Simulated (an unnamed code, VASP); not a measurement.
## Cross-check of WS2 between VASP and the unnamed code

One calculation is typed for both programs; each brings its own data sets. How far apart do they land? The cell is taken from a series of runs on this material, whose earlier steps may have relaxed, scaled, displaced or heated it; both programs get it as it stands.

Method: plane waves, with VASP 6.6.1 beside it; HSE06, in the unnamed code.

### 1. Set-up

The cell holds 3 atoms: 1 W and 2 S. Cell: a = 3.156 Å, b = 3.156 Å, c = 29.500 Å, α = 90.0°, β = 90.0°, γ = 120.0°. Vacuum lies along c.

### 2. The unnamed code: single point, HSE06

The unnamed code runs on its default PAW (the set named soft_2) files.

With cell and atoms fixed, the geometry can't cause a difference; cores, projectors, grids and the points listed under the comparison can.

input.yaml reads:

```yaml
crystal:
  lattice:
    - [3.1558071926, 0.0, 0.0]
    - [-1.5779035963, 2.7330091982, 0.0]
    - [0.0, 0.0, 29.5]
  atoms:
    - { symbol: W, position: [0.3333333333, 0.6666666667, 0.5] }
    - { symbol: S, position: [0.6666666667, 0.3333333333, 0.5536473432] }
    - { symbol: S, position: [0.6666666667, 0.3333333333, 0.4463526568] }
  periodic: [true, true, false]
kpoints:
  mp_grid: { grid: [6, 6, 1] }
  band_path:
    path: [[0.0, 0.0, 0.0], [0.5, 0.0, 0.0], [0.3333333333, 0.3333333333, 0.0]]
    npoints: 1
hamiltonian:
  xc: hse06
scf:
  occupations: { method: fixed }
  n_extra_bands: 5
output:
  eigenvalues: true
  write_density: true
  write_potential: true
  elf: true
  volumetric_format: npy
```

Launch:

```bash
$ dft run input.yaml --threads 3 --pin off --max-ram 92160MiB --backend cuda --devices 1 --max-vram 13GiB --events-out ev --progress --plain --runs-dir out
```

Numbers of over 12 decimals in the logs are rounded to 6 here.

The program printed:

```text
scf.n_extra_bands = 5 over 13 filled bands (N_el = 26.0): the run solves 18 bands
GPUs: using 1 of 1 available (devices: 1).
Engine: dft, x86_64-unknown-linux-gnu
Pseudopotentials: kind: paw
Pseudopotential: W, paw, valence charge 14, recommended cutoff 420 eV (normal), W.paw
Pseudopotential: S, paw, valence charge 6, recommended cutoff 420 eV (normal), S.paw
Functional definition: HSE06
  parameter a = 0.25
  parameter omega = 0.11/bohr
  exchange = pbe_x - a*pbe_x_sr(omega) + a*exact_x_sr(omega)
  correlation = pbe_c
davidson cushion auto → on  (no smearing: the cushion is to keep the highest requested band from converging to the state above it; pin scf.eigensolver.cushion to override)
device memory: the entry about to start is reckoned to put 2.0 GiB on a device that reports 42.0 GiB free (of which the cap on the GPU budget leaves the run 13.0 GiB)
GPU FFT provider: cuFFT
GPU libraries: cuBLAS 13.8.2, cuFFT 12.4.0, cuSOLVER 12.3.4
Crystal: 3 atoms, lattice volume = 254.433 Å³
Basis set: ecut = 420 eV, 4935 PW (Γ)
Bands: 18, of which v1, the nominal top of the filled ones, is band 13 counted from 1 (12 counted from 0)
Symmetry: 12 space group operations
Space group: P-6m2 (ITA 187), of the structure as read, at distance tolerance 6.3e-5 Å
k-points: 7 of 36 (time reversal used)
Non-local potential: W, projectors of the file, l = 0: 3, l = 1: 2, l = 2: 2, l = 3: 1
Non-local potential: S, projectors of the file, l = 0: 2, l = 1: 2, l = 2: 2
PAW form: soft (Blöchl's): semilocal exchange-correlation on the pseudo side does not see the compensation charge
PAW frozen core: W, regenerated for the run's functional, and the local potential with it (the file was generated under x = pbe(κ = 0.804, μ = 0.219515), c = pbe(β = 0.066725))
PAW frozen core: S, regenerated for the run's functional, and the local potential with it (the file was generated under x = pbe(κ = 0.804, μ = 0.219515), c = pbe(β = 0.066725))
PAW one-centre angular grid: W, 590 points (default); XC on 64 Gauss nodes
PAW one-centre angular grid: S, 110 points (default); XC on 64 Gauss nodes
Initial density: superposition of atomic densities (neutral atoms: chi_scale 0, normalization atom), corrected by the library's trained network
Initial wavefunctions: pseudopotential atomic-orbital guess
GPU buffer pool allocated for 115200 grid points (all kernels)
GPU transforms: local potential and band sums: pruned to the plane-wave sphere, on 24×24×200
Functional: x = pbe(κ = 0.804, μ = 0.219515), c = pbe(β = 0.066725), warm-up for x = pbe(κ = 0.804, μ = 0.219515) + 0.25 (exact − pbe) at short range (hse, ω = 0.207870 Å⁻¹), c = pbe(β = 0.066725); HSE06 as pw.x's `hse` composes it (authors' and Libxc's form: `xc: wpbeh`)
SCF iter   1: F=—  HF=-12191.413156 eV  |F-HF|=—  |Δ(HF+E_count)|=         —  Δρ=2.69e-3  dr2=8.90e-3  ethr=1.77e-3  ⟨swp⟩=10.9  Hψ=677  notcnv=0
preconditioner: auto → none  [insulator: Δε(μ)=1.980 eV  Ē_g=9.353 eV  n_scr=16 (ndim 8)  ℏωp=9.9 eV  f_vac=0.760]
SCF iter   2: F=—  HF=-12191.418229 eV  |F-HF|=—  |Δ(HF+E_count)|=   5.07e-3  Δρ=1.24e-3  dr2=1.47e-3  ethr=3.42e-5  ⟨swp⟩=5.3  Hψ=436  notcnv=0  defer=3
SCF iter   3: F=—  HF=-12191.421710 eV  |F-HF|=—  |Δ(HF+E_count)|=   3.48e-3  Δρ=7.70e-4  dr2=4.79e-3  ethr=5.64e-6  ⟨swp⟩=5.3  Hψ=429  notcnv=0  defer=4  recentre
SCF iter   4: F=-12191.421100 eV  HF=-12191.421053 eV  |F-HF|=4.67e-5  |Δ(HF+E_count)|=   6.57e-4  Δρ=3.11e-4  dr2=2.20e-4  ethr=5.64e-6  ⟨swp⟩=4.3  Hψ=352  notcnv=0  defer=1
SCF 1 stopped early in 4 iterations: F = -12191.421100 eV  dr2 = 2.20e-4
  greatest PAW one-centre occupation: 0.999 electrons in one spin orbital (limit 2), on the W atom at site 0 (counted from 0), in its partial waves of l = 0
device memory: the entry about to start is reckoned to put 2.7 GiB on a device that reports 35.9 GiB free (of which the cap on the GPU budget leaves the run 13.0 GiB)
GPU FFT provider: cuFFT
GPU libraries: cuBLAS 13.8.2, cuFFT 12.4.0, cuSOLVER 12.3.4
Initial density: handed on by an earlier stage of this run
Initial wavefunctions: those handed on with the density
GPU buffer pool allocated for 115200 grid points (all kernels)
GPU transforms: local potential and band sums: pruned to the plane-wave sphere, on 24×24×200
Functional: x = pbe(κ = 0.804, μ = 0.219515) + 0.25 (exact − pbe) at short range (hse, ω = 0.207870 Å⁻¹), c = pbe(β = 0.066725); HSE06 as pw.x's `hse` composes it (authors' and Libxc's form: `xc: wpbeh`)
Exchange kernel: α = 0.2500, screened, ω = 0.2079 Å⁻¹, Wigner–Seitz truncation, v(0) = 1044.2756 eV·Å³, q-mesh 6×6×1, nearest image of the exchange supercell L = 18.93 Å, pair-density grid 15×15×135, without the augmentation charges, whose exchange is taken in its separable form by FFT convolution over the k-point mesh (sized by the pseudopotential files, 20×20×200 at the most), smooth part of the exact exchange by density-matrix convolution in up to 4.22 GiB of GPU memory as planned if the GPU has room (build and FFT work areas not counted)
Frozen-core exchange: fock
SCF iter   1: F=—  HF=-12193.466802 eV  |F-HF|=—  |Δ(HF+E_count)|=         —  Δρ=3.37e-3  dr2=5.54e-2  ethr=8.46e-6  ⟨swp⟩=10.6  Hψ=647  notcnv=0
preconditioner: auto → none  [insulator: Δε(μ)=2.482 eV  Ē_g=10.823 eV  n_scr=16 (ndim 8)  ℏωp=9.9 eV  f_vac=0.762]
SCF iter   2: F=—  HF=-12193.470646 eV  |F-HF|=—  |Δ(HF+E_count)|=   3.84e-3  Δρ=3.19e-3  dr2=1.01e-1  ethr=8.46e-6  ⟨swp⟩=5.1  Hψ=527  notcnv=0
SCF iter   3: F=—  HF=-12193.453566 eV  |F-HF|=—  |Δ(HF+E_count)|=   1.71e-2  Δρ=9.23e-4  dr2=2.38e-3  ethr=8.46e-6  ⟨swp⟩=4.7  Hψ=462  notcnv=0
SCF iter   4: F=—  HF=-12193.458525 eV  |F-HF|=—  |Δ(HF+E_count)|=   4.96e-3  Δρ=4.35e-4  dr2=3.03e-4  ethr=7.20e-6  ⟨swp⟩=4.0  Hψ=373  notcnv=0  defer=1
iter 5 solved again at ethr=8.30e-8 eV; its pass at ethr=1.07e-6 eV (dr2=2.16e-5 eV) is discarded
SCF iter   5: F=—  HF=-12193.458433 eV  |F-HF|=—  |Δ(HF+E_count)|=   9.22e-5  Δρ=1.46e-4  dr2=4.29e-5  ethr=8.30e-8  ⟨swp⟩=3.7  Hψ=651  notcnv=0  defer=2
SCF iter   6: F=—  HF=-12193.458565 eV  |F-HF|=—  |Δ(HF+E_count)|=   1.32e-4  Δρ=8.88e-5  dr2=4.30e-5  ethr=8.30e-8  ⟨swp⟩=5.3  Hψ=399  notcnv=0  defer=4
SCF iter   7: F=-12193.458556 eV  HF=-12193.458556 eV  |F-HF|=1.44e-7  |Δ(HF+E_count)|=   8.51e-6  Δρ=5.28e-6  dr2=1.61e-6  ethr=8.30e-8  ⟨swp⟩=3.3  Hψ=338  notcnv=0  defer=1
SCF 2 stopped early in 7 iterations: F = -12193.458556 eV  dr2 = 1.61e-6
hybrid outer 1: dexx = +6.541e-3 eV, tail = 7.88e-6 eV
GPU FFT provider: cuFFT
GPU libraries: cuBLAS 13.8.2, cuFFT 12.4.0, cuSOLVER 12.3.4
GPU buffer pool allocated for 115200 grid points (all kernels)
GPU transforms: local potential and band sums: pruned to the plane-wave sphere, on 24×24×200
Exchange kernel: α = 0.2500, screened, ω = 0.2079 Å⁻¹, Wigner–Seitz truncation, v(0) = 1044.2756 eV·Å³, q-mesh 6×6×1, nearest image of the exchange supercell L = 18.93 Å, pair-density grid 15×15×135, without the augmentation charges, whose exchange is taken in its separable form by FFT convolution over the k-point mesh (sized by the pseudopotential files, 20×20×200 at the most), smooth part of the exact exchange by density-matrix convolution in up to 4.22 GiB of GPU memory as planned if the GPU has room (build and FFT work areas not counted)
Frozen-core exchange: fock
SCF iter   1: F=—  HF=-12193.458534 eV  |F-HF|=—  |Δ(HF+E_count)|=         —  Δρ=2.28e-5  dr2=1.12e-6  ethr=1.52e-7  ⟨swp⟩=4.6  Hψ=339  notcnv=0
preconditioner: auto → none  [insulator: Δε(μ)=2.459 eV  Ē_g=10.788 eV  n_scr=16 (ndim 8)  ℏωp=9.9 eV  f_vac=0.762]
iter 2 solved again at ethr=1.77e-10 eV; its pass at ethr=3.98e-9 eV (dr2=4.60e-8 eV) is discarded
SCF iter   2: F=-12193.458533 eV  HF=-12193.458533 eV  |F-HF|=2.67e-8  |Δ(HF+E_count)|=   3.08e-7  Δρ=7.19e-6  dr2=6.12e-8  ethr=1.77e-10  ⟨swp⟩=4.0  Hψ=706  notcnv=0  defer=2
SCF 3 converged in 2 iterations: F = -12193.458533 eV  dr2 = 6.12e-8
  greatest PAW one-centre occupation: 0.998 electrons in one spin orbital (limit 2), on the W atom at site 0 (counted from 0), in its partial waves of l = 0
hybrid outer 2: dexx = +1.420e-7 eV, tail = 1.35e-7 eV, Δε = 2.45e-3 eV (about 3.26e-4 eV left of the loop's levels)
device memory: the entry about to start is reckoned to put 0.8 GiB on a device that reports 31.1 GiB free (of which the cap on the GPU budget leaves the run 13.0 GiB)
NSCF: frozen V_eff on 3 k-points
WARN: The output density's exchange-correlation potential varies sharply where the density is thin. Do not read a vacuum level from v_tot or v_xc, or from such a field of the output density. On a cell that repeats whose density bears no net charge and no dipole along the vacuum's axis use v_es (v_loc + v_h of the components); under efield.dipole_correction with no amplitude use v_es + v_field, which holds any externa [...]
hybrid SCF converged: 2 outer / 9 inner (+4 warm-up), last move |dexx| = 1.42e-7 eV, tail = 1.35e-7 eV
Stability not checked: this state was not tested for a lower state beside it, because the functional holds exact exchange (a hybrid, or Hartree-Fock), whose exchange loop this test does not read (fock_operator; see scf.lower_state_search)
Free energy (F): -12193.458533 eV
Frozen-core exchange: fock
Harris-Foulkes:  -12193.458533 eV  (|F-HF|=2.67e-8)
Internal energy: -12193.458533 eV  (E = F + TS)
E sigma→0 (E₀):  -12193.458533 eV
Fermi energy:    -6.080674 eV
--- Per-component energies (eV) ---
  E_band       = -667.283713
  E_kinetic    = 663.665896
  E_local      = -43640.540712  (includes V_loc(G=0)·N_el)
  E_nonlocal   = 57.842625
  E_hartree    = 21421.559460
  E_xc         = -368.738452
  E_vxc        = -330.630820  (∫ρ·V_xc dr)
  E_exx        = -63.270414  (= α·E_x^exact, valence–valence)
  E_paw        = -9793.696693  (= ΣΔE_a)
  E_vpaw       = -134.192952  (= ΣTr[D̂ρ^β])
  E_aug_tail   = -0.000061  (compensation charges beyond the density's cutoff)
  E_ewald      = 19532.829353
  E_core_change = -3.109535  (= ΣΔE_core)
  E_smearing   = -0.000000  (= −TS)
  E_closure    = -0.000000  (closes the sum)
  Σ components = -12193.458533   (vs F -12193.458533, Δ=1.82e-12)
--- Band table (eV; the first three rows and the last of 7) ---
  k-point 0: bands = [... 9 lower, -8.6856, -7.8326, -7.8326, -6.2835, -2.4027, -2.4027, -2.3224, -2.3224, ... 1 higher]
  k-point 1: bands = [... 9 lower, -8.7989, -8.5252, -7.8123, -6.6188, -3.1293, -2.6875, -2.4930, -1.6195, ... 1 higher]
  k-point 2: bands = [... 9 lower, -9.5220, -8.4515, -7.8918, -7.5222, -2.8733, -2.8006, -1.6245, -0.6743, ... 1 higher]
  k-point 6: bands = [... 9 lower, -10.5569, -9.8702, -8.9731, -6.0807, -3.6219, -2.0394, -1.2141, 0.5843, ... 1 higher]
  the weakly bound empty levels are not read free of the cell's end (exact_exchange)
```

Wall time 16 s (1 × NVIDIA H100 80GB HBM3 (shared by up to 6 runs) with 3 threads of AMD EPYC 7R13 (Zen 3), shared host); peak memory 1.4 GiB.

In the SCF lines HF is the Harris–Foulkes energy and dr2 the Hartree energy of the density residual, in eV; the loop may stop once dr2 is under the threshold and the program's other checks hold. Hψ counts applications of the Hamiltonian.

### 3. VASP: single point, HSE06

The same cell, functional and mesh now go to VASP, with its own data sets.

Lines of VASP's logs that name or quote its potential files are left out.

The run reads the wave functions of an earlier VASP run, which isn't shown here.

INCAR reads:

```
SYSTEM = WS2
PREC = Accurate
ENCUT = 400
EDIFF = 1E-06
NELM = 100
ISMEAR = 0
SIGMA = 0.01
LREAL = .FALSE.
ALGO = Normal
LHFCALC = .TRUE.
AEXX = 0.25
GGA = PE
HFSCREEN = 0.208
LASPH = .TRUE.
NBANDS = 15
PRECFOCK = Fast
LORBIT = 11
LWAVE = .FALSE.
LCHARG = .FALSE.
KPAR = 4
NCORE = 2
ISIF = 2
LDIPOL = .TRUE.
IDIPOL = 3
DIPOL = 0.5 0.5 0.5
LVHAR = .TRUE.
```

POSCAR reads:

```
WS2
1.0
    3.1558071926      0.0000000000      0.0000000000
   -1.5779035963      2.7330091982      0.0000000000
    0.0000000000      0.0000000000     29.5000000000
W S
1 2
Direct
    0.3333333333      0.6666666667      0.5000000000
    0.6666666667      0.3333333333      0.5536473432
    0.6666666667      0.3333333333      0.4463526568
```

KPOINTS reads:

```
Automatic mesh
0
Gamma
6 6 1
0 0 0
```

The projector-augmented-wave data sets are W and S (PBE family, release 64).

Launch:

```bash
$ mpirun -np 8 vasp_std
```

The program printed:

```text
[banner, memory and clock lines left out]
running    8 mpi-ranks, on    1 nodes
 distrk:  each k-point on    2 cores,    4 groups
 distr:  one band on    2 cores,    1 groups

 POSCAR found type information on POSCAR W S
 POSCAR found :  2 types and       3 ions
 LDA part: xc-table for (Slater+PW92), standard interpolation
 found WAVECAR, reading the header
 POSCAR, INCAR and KPOINTS ok, starting setup
 FFT: planning ... GRIDC
 FFT: planning ... GRID_SOFT
 FFT: planning ... GRID
 reading WAVECAR
 the WAVECAR file was read successfully
 initial charge from wavefunction
 entering main loop
       N       E                     dE             d eps       ncg     rms          rms(c)
DAV:   1    -0.282251445590E+02   -0.28225E+02   -0.86356E-01   252   0.115E+01    0.879E+00
DAV:   2    -0.282215400351E+02    0.36045E-02   -0.25832E-02   238   0.109E+00    0.511E+00
DAV:   3    -0.282209954149E+02    0.54462E-03   -0.54333E-03   287   0.489E-01    0.298E+00
DAV:   4    -0.282202424651E+02    0.75295E-03   -0.93197E-04   273   0.231E-01    0.181E+00
DAV:   5    -0.282201928827E+02    0.49582E-04   -0.56236E-04   294   0.142E-01    0.105E+00
DAV:   6    -0.282201691228E+02    0.23760E-04   -0.69884E-05   274   0.713E-02    0.591E-01
DAV:   7    -0.282201705733E+02   -0.14505E-05   -0.21989E-05   280   0.310E-02    0.346E-01
DAV:   8    -0.282201728878E+02   -0.23145E-05   -0.27733E-06   266   0.122E-02    0.210E-01
DAV:   9    -0.282201751370E+02   -0.22491E-05   -0.12050E-06   231   0.711E-03    0.125E-01
DAV:  10    -0.282201768648E+02   -0.17279E-05   -0.37038E-07   210   0.446E-03    0.731E-02
DAV:  11    -0.282201780927E+02   -0.12278E-05   -0.16187E-07   224   0.289E-03    0.442E-02
DAV:  12    -0.282201789743E+02   -0.88159E-06   -0.67902E-08   203   0.174E-03
   1 F= -.28220179E+02 E0= -.28220179E+02  d E =-.295288E-26
```

Parts of OUTCAR (step 3):

```text
ion  position               nearest neighbor table
   1  0.333  0.667  0.500-   2 2.41   3 2.41   2 2.41   3 2.41   2 2.41   3 2.41
   2  0.667  0.333  0.554-   1 2.41   1 2.41   1 2.41
   3  0.667  0.333  0.446-   1 2.41   1 2.41   1 2.41

  LATTYP: Found a hexagonal cell.
 ALAT       =     3.1558071926
 C/A-ratio  =     9.3478461134

 Subroutine GETGRP returns: Found 12 space group operations
 (whereof 12 operations were pure point group operations)

The static configuration has the point symmetry D_3h.

 Found      7 irreducible k-points:

   k-points           NKPTS =      7   k-points in BZ     NKDIM =     36   number of bands    NBANDS=     15

   dimension x,y,z NGX =    24 NGY =   24 NGZ =  192
   dimension x,y,z NGXF=    48 NGYF=   48 NGZF=  384

   ENCUT  =  400.0 eV  29.40 Ry    5.42 a.u.   5.15  5.15 48.11*2*pi/ulx,y,z

   NELECT =      18.0000    total number of electrons

 k-points in reciprocal lattice and weights: Automatic mesh
   0.00000000  0.00000000  0.00000000       0.028
   0.16666667  0.00000000  0.00000000       0.167
   0.33333333  0.00000000  0.00000000       0.167
   0.50000000  0.00000000  0.00000000       0.083
   0.16666667  0.16666667  0.00000000       0.167
   0.33333333  0.16666667  0.00000000       0.333
   0.33333333  0.33333333  0.00000000       0.056

  exchange ACFDT corr.  =         0.00000000  see jH, gK, PRB 81, 115126

 dipolmoment           0.000000      0.000000      0.000000 electrons x Angstroem

 average (electrostatic) potential at core
       1 -44.8901       2 -91.2592       3 -91.2592

 E-fermi :  -3.5912

 k-point     1 :       0.0000    0.0000    0.0000
  band No.  band energies     occupation
    ...
      5      -6.8637      2.00000
      6      -6.2525      2.00000
      7      -5.4074      2.00000
      8      -5.4074      2.00000
      9      -3.9070      2.00000
     10       0.0086      0.00000
     11       0.0086      0.00000
     12       0.0894      0.00000
     13       0.0894      0.00000
     14       2.0048      0.00000
    ...

 k-point     2 :       0.1667    0.0000    0.0000
  band No.  band energies     occupation
    ...
      5      -7.2899      2.00000
      6      -6.3793      2.00000
      7      -6.1009      2.00000
      8      -5.3890      2.00000
      9      -4.2378      2.00000
     10      -0.7209      0.00000
     11      -0.2807      0.00000
     12      -0.0903      0.00000
     13       0.7791      0.00000
     14       2.6787      0.00000
    ...

 k-point     3 :       0.3333    0.0000    0.0000
  band No.  band energies     occupation
    ...
      5      -8.8116      2.00000
      6      -7.0997      2.00000
      7      -6.0404      2.00000
      8      -5.4560      2.00000
      9      -5.1243      2.00000
     10      -0.4834      0.00000
     11      -0.4195      0.00000
     12       0.7953      0.00000
     13       1.7045      0.00000
     14       3.8563      0.00000
    ...

  Total       -1.0408167     -1.0408167     -2.1932110      0.0000000      0.0000000      0.0000000
  in kB       -6.5540727     -6.5540727    -13.8107553      0.0000000      0.0000000      0.0000000
  external PRESSURE =      -8.9729669 kB  Pullay stress =       0.0000000 kB

  energy-cutoff  :      400.00
  volume of cell :      254.43
      direct lattice vectors                 reciprocal lattice vectors
     3.155807193  0.000000000  0.000000000     0.316876139  0.182948524  0.000000000
    -1.577903596  2.733009198  0.000000000     0.000000000  0.365897049  0.000000000
     0.000000000  0.000000000 29.500000000     0.000000000  0.000000000  0.033898305

 POSITION                                       TOTAL-FORCE (eV/Angst)
 -----------------------------------------------------------------------------------
     -0.00000      1.82201     14.75000         0.000000     -0.000000      0.000000
      1.57790      0.91100     16.33260        -0.000000      0.000000     -0.686441
      1.57790      0.91100     13.16740        -0.000000      0.000000      0.686441
 -----------------------------------------------------------------------------------
    total drift:                               -0.000000      0.000000      0.000000

  FREE ENERGIE OF THE ION-ELECTRON SYSTEM (eV)
  ---------------------------------------------------
  free  energy   TOTEN  =       -28.2201789743 eV

  energy  without entropy=      -28.2201789743  energy(sigma->0) =      -28.22017897

 vacuum level on the upper side and lower side of the slab         2.386         2.386

 total charge
# of ion       s       p       d       tot
------------------------------------------
    1        0.650   0.735   4.446   5.831
    2        1.355   2.364   0.000   3.719
    3        1.355   2.364   0.000   3.719
--------------------------------------------------
tot          3.359   5.464   4.446  13.268

[... 3 further parts left out ...]
```

The k-mesh is coarse for exact exchange; levels may shift by about 0.1 eV on a finer one.

### 4. Side by side

Known differences besides the potentials themselves: exact exchange at q = 0 is treated differently, which shows on coarse meshes; VASP keeps PBE cores, the unnamed code makes them for the functional; fixed occupations in the unnamed code, narrow Gaussian smearing in VASP; the unnamed code cuts the interaction across the vacuum, VASP repeats the sheet with a dipole correction (LDIPOL); the data sets hold 26 valence electrons in the unnamed code (on its default PAW (the set named soft_2) files) and 18 in VASP; the cutoff is 420 eV in the unnamed code and 400 eV in VASP; VASP takes a coarser grid for exact exchange (PRECFOCK = Fast). Total energies have different zeros and are not compared.

The two programs side by side:

| quantity | unnamed code | VASP | difference |
| --- | --- | --- | --- |
| gap on the k mesh (eV) | 2.459 | 2.441 | +0.017 |

A gap on the mesh is an upper bound, since the band edges may lie between its points; neither run holds spin-orbit coupling, which can move the band edges of a compound of W. Where the cell holds vacuum, a pressure given here is an average over it and none of the material.

### 5. Results

| Item | Value |
| --- | --- |
| difference in gap on the k mesh (single point, HSE06) | 0.017 eV |

**Reading.** The difference in gap on the k mesh is 0.017 eV (single point, HSE06), within the 0.08 eV picked in this series as the mark of a large difference. The data sets hold unlike numbers of valence electrons (26 in the unnamed code and 18 in VASP), so part of the differences may come from the potentials. How closely two codes agree says nothing of how well the functional describes the real material.

[Lines on the potential files, build, host, timing and source positions are cut from VASP's logs without a mark.]

[Logs are printed without paths, hosts, clocks, repeated set-up lines and the standing remarks that a program may print on its own settings, such as how far it seeks lower states.]

[Hosts, paths, dates, database ids (printed as entryN), source tags and the programs' standing remarks are cut or masked in the printed files.]

[VASP runs that did not converge can be left out without a line of their own.]
